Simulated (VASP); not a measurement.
VASP runs on SrTe (rock salt) share one base input (PBE GGA, plane waves, VASP's PBE PAW potentials (set 64)) and change the settings named in each case.

INCAR:
```
! general
SYSTEM =SrTe
PREC   =Accurate
ENCUT  =400
LREAL  =F
LASPH  =T

! electronic loop
EDIFF  =1E-6
NELM   =100
ALGO   =Normal
LMAXMIX=4

! smearing
ISMEAR =0
SIGMA  =0.05

! functional
GGA    =PE

! ions
ISIF   =2

! output
LWAVE  =F
LCHARG =F
```

### KPOINTS
```
kpoints
0
G
6 6 6
```

File POSCAR:
```
SrTe
1
    0.0000000000     3.3300000000     3.3300000000
    3.3300000000     0.0000000000     3.3300000000
    3.3300000000     3.3300000000     0.0000000000
Sr Te
1 1
Direct
  0.0000000000   0.0000000000   0.0000000000
  0.5000000000   0.5000000000   0.5000000000
```

POTCAR, in this order: Sr_sv Te (PBE.64 set). Program: vasp_std.

```tsv
change	E(σ→0) (eV/atom)	gap on the mesh (eV)	−TS (eV)
base run	-4.1297	1.69	0.0000
SIGMA = 0.3	-4.1297	1.69	0.0000
ISMEAR = -1, SIGMA = 0.2	-4.1292	1.69	-0.0030
ISMEAR = 1	-4.1297	1.69	0.0000
ISMEAR = 1, SIGMA = 0.5	-4.1322	0.00	0.0401
SIGMA = 0.02	-4.1297	1.69	0.0000
SIGMA = 0.5	-4.1296	1.69	-0.0006
ISMEAR = -5, SIGMA removed	-4.1297	1.69	0.0000
ISMEAR = -4, SIGMA removed	-4.1297	1.69	0.0000
```
 Unless said otherwise, spin-orbit coupling is left out, though it shifts the bands of the heavy elements here.

Left out are runs that ran out of time, are held back, or changed the cell or the kind of run, fixed moments of cells without a moment, rows past the twelfth, gaps on odd meshes, pressures of charged cells and columns that move by less than the noise.

The compound is SrTe in the rock salt structure. The cell was not relaxed at this level. The gap of 0.00 eV at ISMEAR = 1, SIGMA = 0.5 is an artefact of the broad Methfessel–Paxton smearing, which spoils the occupations from which the gap is read; SrTe is an insulator, with a gap of 1.69 eV in all other rows.
